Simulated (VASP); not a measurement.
LaSb, 4 atoms in the cell. It takes space group P6_3/mmc (No. 194, hexagonal). Conventional cell: a = 5.555 Å, b = 5.555 Å, c = 6.501 Å, α = 90.00°, β = 90.00°, γ = 120.00°. La (site symmetry -6m2) has 5 Sb at 3.21 to 3.25 Å within 4.2 Å. Sb (site symmetry -6m2) has 5 La at 3.21 to 3.25 Å within 4.2 Å. 

| Item | Value |
| --- | --- |
| Program | VASP 6.6.1 |
| Task | single point |
| Functional | PBEsol |
| Potentials or basis | VASP PAW PBE potentials, release 64 (La, Sb) |
| Cutoff | 520 eV |
| k mesh | 8 × 8 × 1 |
| Occupations | fermi-dirac, width 0.02 eV |
| Spin | no spin polarisation |
| Dipole correction | no |
| Further INCAR settings | ALGO = Normal; EDIFF = 1e-06; NBANDS = 24 |

Potentials or basis: VASP PAW PBE potentials, release 64 (La, Sb).

The run is started by

```sh
$ cat potpaw_PBE.64/La/POTCAR potpaw_PBE.64/Sb/POTCAR > POTCAR
$ mpirun -np 1 vasp_std > vasp.out
```

Hardware: 1 thread of Intel(R) Xeon(R) Platinum 8488C (Sapphire Rapids), on a shared host.

Task: How long does it take, and how much memory?

Result: It took 54 s on 1 thread of Intel(R) Xeon(R) Platinum 8488C (Sapphire Rapids) (shared host), peak memory 0.3 GiB. Counts: scf iterations 15, k points 10.
